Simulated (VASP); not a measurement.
VASP, PAW. Band gap of HgSe (zinc blende) (no spin-orbit coupling).

| level | band gap (eV) |
|---|---|
| LDA (starting cell) | 0 (semimetal) |

Problem. Estimate the band gap from AM05 (own cell), PBEsol (own cell), PBE-D4 (own cell).

Solution. 
```yaml
AM05 (own cell): 0 eV (semimetal)
PBEsol (own cell): 0 eV (semimetal)
PBE-D4 (own cell): 0 eV (semimetal)
```

At these levels zinc blende HgSe has inverted bands: the Hg s-like level at Γ lies below the Se p-like states, whose degeneracy at Γ makes filled and empty bands touch. The LDA gap is at the unrelaxed starting cell; the AM05, PBEsol and PBE-D4 gaps are each at the cell relaxed at that level.
